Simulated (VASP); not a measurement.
A convergence study with VASP on KTaO₃ (cubic perovskite): one setting is varied, all else stays as given below, so the limit is that of these other settings. ε∞ is the independent-particle value.

```xyz
5
Lattice="3.9900 0.0000 0.0000 0.0000 3.9900 0.0000 0.0000 0.0000 3.9900" Properties=species:S:1:pos:R:3 pbc="T T T"
K      0.0000     0.0000     0.0000
Ta     1.9950     1.9950     1.9950
O      1.9950     0.0000     1.9950
O      0.0000     1.9950     1.9950
O      1.9950     1.9950     0.0000
```

Method: PBEsol GGA, VASP's PBE PAW potentials (set 64) (plane waves; VASP 6.6.1). The tightest run used: 700 eV cut-off, 4×4×4 Γ-centred mesh, Gaussian smearing of 0.050 eV, potentials K_sv Ta_pv O.

### Question
The settings run are NBANDS = 20; NBANDS = 21; NBANDS = 23; NBANDS = 27; NBANDS = 35; NBANDS = 51; NBANDS = 83; NBANDS = 147. From which on does the mean ε∞ stay within 0.3  of the tightest run?

### Answer
From NBANDS = 35 on: it is off by 0.29 there and by no more than 0.3 in any finer run, while NBANDS = 27 is off by 0.71.
```
setting       mean ε∞  bands  difference judged ()
------------  -------  -----  --------------------
NBANDS = 20      2.88     20                  3.37
NBANDS = 21      3.51     21                  2.74
NBANDS = 23      4.80     23                  1.45
NBANDS = 27      5.54     27                  0.71
NBANDS = 35      5.96     35                  0.29
NBANDS = 51      6.19     51                  0.06
NBANDS = 83      6.23     83                  0.02
NBANDS = 147     6.25    147                  0.00
```

The compound is KTaO3 in the cubic perovskite structure. The cell was not relaxed at this level.
